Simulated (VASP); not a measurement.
# Ag3SbS3 (P1) in VASP: a series of runs

The runs below take Ag3SbS3 through single point, with PBE.

Everything below comes from runs of VASP 6.6.1. Logs are shortened: lines on timing, memory, paths and dates and some standing lists are left out, and cuts for length are marked.

## 1. The crystal as given

The typed cell holds 7 atoms: a = 5.892 Å, b = 5.832 Å, c = 5.835 Å, α = 104.98°, β = 106.18°, γ = 106.38°.

The cell was built by a generator and needn't be a form met in nature.

## 2. Single point, PBE

INCAR

```
SYSTEM = Ag3SbS3
PREC = Accurate
ENCUT = 520
EDIFF = 1E-6
ISMEAR = -1
SIGMA = 0.1
LREAL = .False.
LASPH = .True.
NELM = 100
ALGO = Normal
ISIF = 2
LWAVE = .False.
LCHARG = .True.
GGA = PE
LELF = .True.
LVHAR = .True.
NBANDS = 37
```

KPOINTS

```
Automatic mesh
0
Gamma
  3 3 3
  0 0 0
```

POSCAR

```
Ag3SbS3
1.0
    5.8923360000     -0.0174840000     -0.0152860000
   -1.6281090000      5.6001390000      0.0343930000
   -1.6185840000     -2.0732000000      5.2089990000
Ag Sb S
3 1 3
Direct
    0.0208236016      0.9671894062      0.6001837905
    0.6380549259      1.0047519816      0.0383614727
    0.0081110231      0.6436492244      0.0071610606
    0.4538273735      0.4884277736      0.4687274290
    0.4619804773      0.4600263211      0.0557698606
    0.0469394710      0.3899265398      0.3951090744
    0.4748258072      0.0745976603      0.4358828923
```

Potentials or basis: VASP PAW PBE potentials, release 64 (Ag, Sb, S).

The run is started by

```bash
$ cat potpaw_PBE.64/Ag/POTCAR potpaw_PBE.64/Sb/POTCAR potpaw_PBE.64/S/POTCAR > POTCAR
$ mpirun -np 1 vasp_std > vasp.out
```

OUTCAR:

```text
SYSTEM = Ag3SbS3
   PREC = Accurate
   ENCUT = 520
   EDIFF = 1E-6
   ISMEAR = -1
   LREAL = .False.
   LASPH = .True.
   NELM = 100
   ISIF = 2
   GGA = PE

 ion  position               nearest neighbor table
   1  0.021  0.967  0.600-   6 2.99   7 3.04   5 3.17   3 3.40   4 3.43   3 3.46   2 3.52
   2  0.638  0.005  0.038-   6 2.63   7 2.73   5 3.09   5 3.10   3 3.44   4 3.50   1 3.52
   3  0.008  0.644  0.007-   6 3.00   7 3.03   5 3.12   1 3.40   2 3.44   1 3.46   4 3.54   4 3.69

   4  0.454  0.488  0.469-   6 2.19   5 2.39   7 2.41   1 3.43   2 3.50   3 3.54   3 3.69
   5  0.462  0.460  0.056-   4 2.39   2 3.09   2 3.10   3 3.12   1 3.17
   6  0.047  0.390  0.395-   4 2.19   2 2.63   1 2.99   3 3.00
   7  0.475  0.075  0.436-   4 2.41   2 2.73   3 3.03   1 3.04

  LATTYP: Found a triclinic cell.
 ALAT       =     5.8321075619
 B/A-ratio  =     1.5869210473
 C/A-ratio  =     1.0103348926
 COS(alpha) =     0.0020388201
 COS(beta)  =     0.2820253931
 COS(gamma) =     0.7931069973

  Lattice vectors:

 A1 = (  -1.6281090000,   5.6001390000,   0.0343930000)
 A2 = (  -0.0095250000,   7.6733390000,  -5.1746060000)
 A3 = (  -5.8923360000,   0.0174840000,   0.0152860000)

Analysis of symmetry for initial positions (statically):
=====================================================================
 Subroutine PRICEL returns:
 Original cell was already a primitive cell.

 Routine SETGRP: Setting up the symmetry group for a
 triclinic supercell.

 Subroutine GETGRP returns: Found  1 space group operations
 (whereof  1 operations were pure point group operations)
 out of a pool of  2 trial point group operations.

The static configuration has the point symmetry C_1 .

Analysis of symmetry for dynamics (positions and initial velocities):
=====================================================================
 Subroutine PRICEL returns:
 Original cell was already a primitive cell.

 Routine SETGRP: Setting up the symmetry group for a
 triclinic supercell.

 Subroutine GETGRP returns: Found  1 space group operations
 (whereof  1 operations were pure point group operations)
 out of a pool of  2 trial point group operations.

The dynamic configuration has the point symmetry C_1 .

 Subroutine INISYM returns: Found  1 space group operations
 (whereof  1 operations are pure point group operations),
 and found     1 'primitive' translations

----------------------------------------------------------------------------------------

                                     Primitive cell

  volume of cell :     171.9687

  direct lattice vectors                    reciprocal lattice vectors
     5.892336000 -0.017484000 -0.015286000     0.170045008  0.048992342  0.072336941
    -1.628109000  5.600139000  0.034393000     0.000713880  0.178337264  0.071200684
    -1.618584000 -2.073200000  5.208999000     0.000494290 -0.001033722  0.191717629

  length of vectors
     5.892381767  5.832107562  5.835378564     0.191175802  0.192026631  0.191721053

  position of ions in fractional coordinates (direct lattice)
     0.020823602  0.967189406  0.600183790
     0.638054926  0.004751982  0.038361473
     0.008111023  0.643649224  0.007161061
     0.453827373  0.488427774  0.468727429
     0.461980477  0.460026321  0.055769861
     0.046939471  0.389926540  0.395109074
     0.474825807  0.074597660  0.435882892

  ion indices of the primitive-cell ions
   primitive index   ion index
                 1           1
                 2           2
                 3           3
                 4           4
                 5           5
                 6           6
                 7           7

----------------------------------------------------------------------------------------

 KPOINTS: Automatic mesh

Automatic generation of k-mesh.
 Grid dimensions read from file:
 generate k-points for:    3    3    3

 Generating k-lattice:

  Cartesian coordinates                     Fractional coordinates (reciprocal lattice)
     0.056681669  0.016330781  0.024112314     0.333333333 -0.000000000  0.000000000
     0.000237960  0.059445755  0.023733561     0.000000000  0.333333333  0.000000000
     0.000164763 -0.000344574  0.063905876     0.000000000 -0.000000000  0.333333333

  Length of vectors
     0.063725267  0.064008877  0.063907018

  Shift w.r.t. Gamma in fractional coordinates (k-lattice)
     0.000000000  0.000000000  0.000000000

 Subroutine IBZKPT returns following result:
 ===========================================

 Found     14 irreducible k-points:

 Following reciprocal coordinates:
            Coordinates               Weight
  0.000000  0.000000  0.000000      1.000000
  0.333333 -0.000000 -0.000000      2.000000
 -0.000000  0.333333 -0.000000      2.000000
  0.333333  0.333333 -0.000000      2.000000
 -0.333333  0.333333  0.000000      2.000000
 -0.000000  0.000000  0.333333      2.000000
  0.333333 -0.000000  0.333333      2.000000
 -0.333333  0.000000  0.333333      2.000000
 -0.000000  0.333333  0.333333      2.000000
  0.333333  0.333333  0.333333      2.000000
 -0.333333  0.333333  0.333333      2.000000
  0.000000 -0.333333  0.333333      2.000000
  0.333333 -0.333333  0.333333      2.000000
 -0.333333 -0.333333  0.333333      2.000000
   k-points           NKPTS =     14   k-points in BZ     NKDIM =     14   number of bands    NBANDS=     37
   number of dos      NEDOS =    301   number of ions     NIONS =      7
   total plane-waves  NPLWV = 110592
   dimension x,y,z NGX =    48 NGY =   48 NGZ =   48
   dimension x,y,z NGXF=    96 NGYF=   96 NGZF=   96
   ions per type =               3   1   3
   NGX,Y,Z   is equivalent  to a cutoff of  13.54, 13.68, 13.67 a.u.
   NGXF,Y,Z  is equivalent  to a cutoff of  27.09, 27.37, 27.35 a.u.
 SYSTEM =  Ag3SbS3
   PREC   = accura    normal or accurate (medium, high low for compatibility)
   ISTART =      0    job   : 0-new  1-cont  2-samecut
   ICHARG =      2    charge: 1-file 2-atom 10-const
   ISPIN  =      1    spin polarized calculation?
   LNONCOLLINEAR =      F non collinear calculations
   LSORBIT =      F    spin-orbit coupling
   LASPH  =      T    aspherical Exc in radial PAW
   ENCUT  =  520.0 eV  38.22 Ry    6.18 a.u.  10.96 10.84 10.85*2*pi/ulx,y,z
   NELM   =    100;   NELMIN=  2; NELMDL= -5     # of ELM steps
   EDIFF  = 0.1E-05   stopping-criterion for ELM
   LREAL  =      F    real-space projection
   EDIFFG = 0.1E-04   stopping-criterion for IOM
   NSW    =      0    number of steps for IOM
   IBRION =     -1    ionic relax: 0-MD 1-quasi-New 2-CG
   NFREE  =      0    steps in history (QN), initial steepest desc. (CG)
   ISIF   =      2    stress and relaxation
   ISYM   =      2    0-nonsym 1-usesym 2-fastsym
   POTIM  = 0.5000    time-step for ionic-motion
   TEBEG  =    0.0;   TEEND  =   0.0 temperature during run
   PSTRESS=    0.0 pullay stress
   NELECT =      56.0000    total number of electrons
   NUPDOWN=      -1.0000    fix difference up-down
   EMIN   =  10.00;   EMAX   =-10.00  energy-range for DOS
   EFERMI =   0.00;   METHOD = LEGACY
   ISMEAR =    -1;   SIGMA  =   0.10  broadening in eV -4-tet -1-fermi 0-gaus
   EFERMI_NEDOS =   21; number of points for ismear=-14 and -15
   IALGO  =     38    algorithm
   IMIX   =      4    mixing-type and parameters
     AMIX     =   0.40;   BMIX     =  1.00
     AMIX_MAG =   1.60;   BMIX_MAG =  1.00
  volume/ion in A,a.u.               =      24.57       165.79
  Fermi-wavevector in a.u.,A,eV,Ry     =   1.126301  2.128400 17.259715  1.268553
  Thomas-Fermi vector in A             =   2.262982
   LORBIT       =      0    0 simple, 1 ext, 2 COOP (PROOUT), +10 PAW based schemes
   GGA     = PE    functional components
[... 5 lines left out ...]
 non-spin polarized calculation
  energy-cutoff  :      520.00
  volume of cell :      171.97
 maximum number of plane-waves:      4650
 NGX is ok and might be reduce to    48
   NGX = 21   NGY = 21   NGZ = 21

 number of electron      56.0000002 magnetization

 Free energy of the ion-electron system (eV)
  ---------------------------------------------------
  ext. energy  EPLUGINS =         0.00000000
  ---------------------------------------------------
  free energy    TOTEN  =       -22.80651064 eV

  energy without entropy =      -22.79996380  energy(sigma->0) =      -22.80323722

 E-fermi :   4.5268     XC(G=0):  -9.5413

 val. band max:        4.0823611675   @ k =  -0.3333  -0.3333   0.3333
 cond. band min:       4.9658563456   @ k =   0.0000   0.0000   0.0000
 fundamental gap:      0.8834951781
 Fermi energy:         4.5268149231

 k-point     1 :       0.0000    0.0000    0.0000
  band No.  band energies     occupation
      1      -9.8453      2.00000
      2      -7.8320      2.00000
      3      -7.4263      2.00000
      4      -3.5022      2.00000
      5      -0.8561      2.00000
      6      -0.7862      2.00000
[... 29 lines left out ...]
     36       9.7344      0.00000
     37      10.7603      0.00000

 k-point     2 :       0.3333   -0.0000   -0.0000
  band No.  band energies     occupation
      1      -9.7023      2.00000
      2      -8.0888      2.00000
      3      -7.4216      2.00000
      4      -3.5228      2.00000
      5      -0.9928      2.00000
      6      -0.7424      2.00000
[... 29 lines left out ...]
     36       9.6821      0.00000
     37      10.2561      0.00000

 k-point     3 :      -0.0000    0.3333   -0.0000
  band No.  band energies     occupation
      1      -9.7401      2.00000
      2      -7.8325      2.00000
      3      -7.5981      2.00000
      4      -3.7671      2.00000
      5      -1.0278      2.00000
      6      -0.4926      2.00000
[... 29 lines left out ...]
     36       9.5030      0.00000
     37      10.3887      0.00000
[... 361 lines left out ...]
 k-point    13 :       0.3333   -0.3333    0.3333
  band No.  band energies     occupation
      1      -9.5412      2.00000
      2      -8.0499      2.00000
      3      -7.7051      2.00000
      4      -4.0554      2.00000
      5      -0.5450      2.00000
      6       0.0169      2.00000
[... 29 lines left out ...]
     36      10.2670      0.00000
     37      10.7812      0.00000

 k-point    14 :      -0.3333   -0.3333    0.3333
  band No.  band energies     occupation
      1      -9.5356      2.00000
      2      -8.0686      2.00000
      3      -7.6966      2.00000
      4      -4.0441      2.00000
      5      -0.5081      2.00000
      6      -0.1335      2.00000
[... 29 lines left out ...]
     36      10.2472      0.00000
     37      10.7374      0.00000

------------------------ aborting loop because EDIFF is reached ----------------------------------------

  FORCE on cell =-STRESS in cart. coord.  units (eV):
  Direction    XX          YY          ZZ          XY          YZ          ZX
  --------------------------------------------------------------------------------------
  -------------------------------------------------------------------------------------
  Total        4.3040306     -2.9376124     -2.6604745      0.4726750     -1.0277948      0.2420427
  in kB       40.0992715    -27.3687916    -24.7867865      4.4037615     -9.5756339      2.2550337
  external PRESSURE =      -4.0187689 kB  Pullay stress =       0.0000000 kB

 VOLUME and BASIS-vectors are now :
 -----------------------------------------------------------------------------
  energy-cutoff  :      520.00
  volume of cell :      171.97
      direct lattice vectors                 reciprocal lattice vectors
     5.892336000 -0.017484000 -0.015286000     0.170045008  0.048992342  0.072336941
    -1.628109000  5.600139000  0.034393000     0.000713880  0.178337264  0.071200684
    -1.618584000 -2.073200000  5.208999000     0.000494290 -0.001033722  0.191717629

 POSITION                                       TOTAL-FORCE (eV/Angst)
 -----------------------------------------------------------------------------------
     -2.42344      4.17173      3.15930         0.232629      0.156319      0.047946
      3.68981     -0.06408      0.19024         0.001730     -0.166877      0.087780
     -1.01173      3.58954      0.05932         0.066016      0.101135      0.318926
      1.12021      1.75556      2.45146         3.809217      0.972871      1.429146
      1.88290      2.45251      0.29926         0.143973      0.318898     -1.074261
     -0.99778      1.36368      2.07082        -4.059116     -0.499861     -0.627807
      1.97087     -0.49422      2.26582        -0.194448     -0.882486     -0.181731
 -----------------------------------------------------------------------------------
    total drift:                                0.000300      0.000248      0.000220

  FREE ENERGIE OF THE ION-ELECTRON SYSTEM (eV)
  ---------------------------------------------------
  free  energy   TOTEN  =       -22.8065106368 eV

  energy  without entropy=      -22.7999637979  energy(sigma->0) =      -22.80323722
```

Wall time 84 s (1 thread of Intel Xeon Platinum 8488C (Sapphire Rapids), shared host); peak memory 0.36 GiB.

Results:

```
Free energy            : -22.8065 eV
Pressure               : -0.4 GPa
Largest force          : 4.183 eV/Å
Band gap on the k mesh : 0.88 eV, indirect (least direct gap 1.13 eV)
```

Forces in eV/Å, atoms in the order of the input:
```
Ag   0.233  0.156  0.048
Ag   0.002 -0.167  0.088
Ag   0.066  0.101  0.319
Sb   3.809  0.973  1.429
S    0.144  0.319 -1.074
S   -4.059 -0.500 -0.628
S   -0.194 -0.882 -0.182
```

Stress tensor (GPa, compression positive):
```
 4.01  0.44  0.23
 0.44 -2.74 -0.96
 0.23 -0.96 -2.48
```

Caveat: spin-orbit coupling is left out, which moves the levels of the heavy elements; an odd mesh through Γ misses points on the zone boundary, where band edges often lie; forces of over 1 eV/Å show positions far from the minimum, so gaps and moduli don't describe the material at rest.

## 3. Single point, PBE

INCAR

```
SYSTEM = Ag3SbS3
ALGO = Normal ; EDIFF = 1E-6
ENCUT = 520 ; GGA = PE
ISIF = 2 ; ISMEAR = -1
LASPH = .True. ; LCHARG = .False.
LREAL = .False. ; LWAVE = .False.
NBANDS = 37 ; NELM = 100
PREC = Accurate ; SIGMA = 0.1
```

KPOINTS

```
k-points
0
Gamma
  3 3 3
  0 0 0
```

POSCAR

```
Ag3SbS3
1.0
    5.8923360000     -0.0174840000     -0.0152860000
   -1.6281090000      5.6001390000      0.0343930000
   -1.6185840000     -2.0732000000      5.2089990000
Ag Sb S
3 1 3
Direct
    0.0237880095      0.9663930085      0.5922459322
    0.6423973102      1.0114640743      0.0441002967
    0.0078431569      0.6401719608      0.0127647282
    0.4637546887      0.4973695060      0.4706420417
    0.4630779994      0.4642306089      0.0498912223
   -0.0089434753      0.3518838256      0.3750987377
    0.4682260663      0.0662722430      0.4430451997
```

Potentials or basis: VASP PAW PBE potentials, release 64 (Ag, Sb, S).

The run is started by

```bash
$ cat potpaw_PBE.64/Ag/POTCAR potpaw_PBE.64/Sb/POTCAR potpaw_PBE.64/S/POTCAR > POTCAR
$ mpirun -np 1 vasp_std > vasp.out
```

It took 79 s on 1 thread of Intel Xeon Platinum 8488C (Sapphire Rapids), shared host; peak memory 0.36 GiB.

The run converged. Its results:

* Free energy: -23.1881 eV
* Pressure: -3.1 GPa
* Largest force: 1.594 eV/Å
* Band gap on the k mesh: 0.82 eV, indirect (least direct gap 0.99 eV)

Forces on the atoms (eV/Å):
```
Ag   0.304  0.229 -0.058
Ag  -0.364 -0.728 -0.718
Ag   0.106  0.028  0.357
Sb  -0.085 -0.330  0.256
S   -0.206  0.204 -0.685
S    0.841  0.893  1.018
S   -0.596 -0.295 -0.169
```

Stress tensor (GPa, compression positive):
```
-2.96 -0.43  0.05
-0.43 -4.27  0.31
 0.05  0.31 -2.03
```

Levels at points of the mesh, in eV from the valence-band top:
```
           k point  band 26  band 27  band 28  band 29  band 30  band 31
(0.00, 0.00, 0.00)    -1.17    -0.86    -0.42     0.82     2.19     2.82
```

Caveat: spin-orbit coupling is left out, which moves the levels of the heavy elements; an odd mesh through Γ misses points on the zone boundary, where band edges often lie; forces of over 1 eV/Å show positions far from the minimum, so gaps and moduli don't describe the material at rest.

## 4. Single point, PBE

INCAR

```
  ALGO = Normal
  EDIFF = 1E-7
  ENCUT = 520
  GGA = PE
  ISIF = 2
  ISMEAR = -1
  LASPH = True
  LCHARG = False
  LREAL = False
  LWAVE = False
  NBANDS = 37
  NELM = 100
  PREC = Accurate
  SIGMA = 0.1
```

KPOINTS

```
k-points
0
Gamma
  3 3 3
```

POSCAR

```
Ag3SbS3
1.0
    5.8923360000     -0.0174840000     -0.0152860000
   -1.6281090000      5.6001390000      0.0343930000
   -1.6185840000     -2.0732000000      5.2089990000
Ag Sb S
3 1 3
Direct
    0.0272776679      0.9659285211      0.5842200751
    0.6451299230      1.0162745748      0.0483153720
    0.0079779341      0.6369713605      0.0189782326
    0.4740188925      0.5061436846      0.4730162269
    0.4619687049      0.4680854933      0.0400736858
   -0.0577683386      0.3213199031      0.3616270223
    0.4577888089      0.0558043146      0.4492340048
```

Potentials or basis: VASP PAW PBE potentials, release 64 (Ag, Sb, S).

The run is started by

```bash
$ cat potpaw_PBE.64/Ag/POTCAR potpaw_PBE.64/Sb/POTCAR potpaw_PBE.64/S/POTCAR > POTCAR
$ mpirun -np 1 vasp_std > vasp.out
```

OUTCAR:

```text
EDIFF = 1E-7
   ENCUT = 520
   GGA = PE
   ISIF = 2
   ISMEAR = -1
   LASPH = True
   LREAL = False
   NELM = 100
   PREC = Accurate

 ion  position               nearest neighbor table
   1  0.027  0.966  0.584-   6 2.80   7 2.81   5 3.19   3 3.31   4 3.35   2 3.44   3 3.56
   2  0.645  0.016  0.048-   6 2.09   7 2.84   5 3.06   5 3.12   1 3.44   3 3.49   4 3.52
   3  0.008  0.637  0.019-   7 2.96   6 3.08   5 3.08   5 3.14   1 3.31   2 3.49   4 3.53   1 3.56
                             4 3.65
   4  0.474  0.506  0.473-   5 2.46   7 2.57   6 2.83   7 3.27   1 3.35   2 3.52   3 3.53   3 3.65

   5  0.462  0.468  0.040-   4 2.46   2 3.06   3 3.08   2 3.12   3 3.14   1 3.19
[... 764 lines left out ...]
  Total       -3.8529406     -4.2869052      1.4367362      0.0905184      3.5478573      1.7445488
  in kB      -35.8966106    -39.9397197     13.3856102      0.8433306     33.0542471     16.2534011
  external PRESSURE =     -20.8169067 kB  Pullay stress =       0.0000000 kB

 VOLUME and BASIS-vectors are now :
 -----------------------------------------------------------------------------
  energy-cutoff  :      520.00
  volume of cell :      171.97
      direct lattice vectors                 reciprocal lattice vectors
     5.892336000 -0.017484000 -0.015286000     0.170045008  0.048992342  0.072336941
    -1.628109000  5.600139000  0.034393000     0.000713880  0.178337264  0.071200684
    -1.618584000 -2.073200000  5.208999000     0.000494290 -0.001033722  0.191717629

 POSITION                                       TOTAL-FORCE (eV/Angst)
 -----------------------------------------------------------------------------------
     -2.35752      4.19765      3.07601         0.309523      0.240994     -0.092788
      3.69662     -0.02031      0.24237        -1.409909     -2.331871     -3.280688
     -1.02077      3.52764      0.12064         0.112356      0.006574      0.353479
      1.20341      1.84553      2.47410        -0.514104     -0.683828     -0.307297
      1.89512      2.53019      0.21778        -0.497342      0.126813     -0.269049
      4.44348      1.03324      1.88036         2.861169      2.625200      3.754339
      1.87947     -0.62684      2.33498        -0.861693      0.016117     -0.157997
 -----------------------------------------------------------------------------------
    total drift:                               -0.000663     -0.000107      0.000089

  FREE ENERGIE OF THE ION-ELECTRON SYSTEM (eV)
  ---------------------------------------------------
  free  energy   TOTEN  =       -22.3781579409 eV

  energy  without entropy=      -22.3507639343  energy(sigma->0) =      -22.36446094
```

Run time: 100 s. Hardware: 1 thread of Intel Xeon Platinum 8488C (Sapphire Rapids), shared host; peak memory 0.35 GiB.

Results:

| Quantity | Value |
| --- | --- |
| Free energy | -22.3782 eV |
| Pressure | -2.1 GPa |
| Largest force | 5.401 eV/Å |
| Band gap on the k mesh | 0.57 eV, indirect (least direct gap 0.64 eV) |

Forces in eV/Å, atoms in the order of the input:
```
Ag   0.310  0.241 -0.093
Ag  -1.410 -2.332 -3.281
Ag   0.112  0.007  0.353
Sb  -0.514 -0.684 -0.307
S   -0.497  0.127 -0.269
S    2.861  2.625  3.754
S   -0.862  0.016 -0.158
```

Caveat: spin-orbit coupling is left out, which moves the levels of the heavy elements; an odd mesh through Γ misses points on the zone boundary, where band edges often lie; forces of over 1 eV/Å show positions far from the minimum, so gaps and moduli don't describe the material at rest.
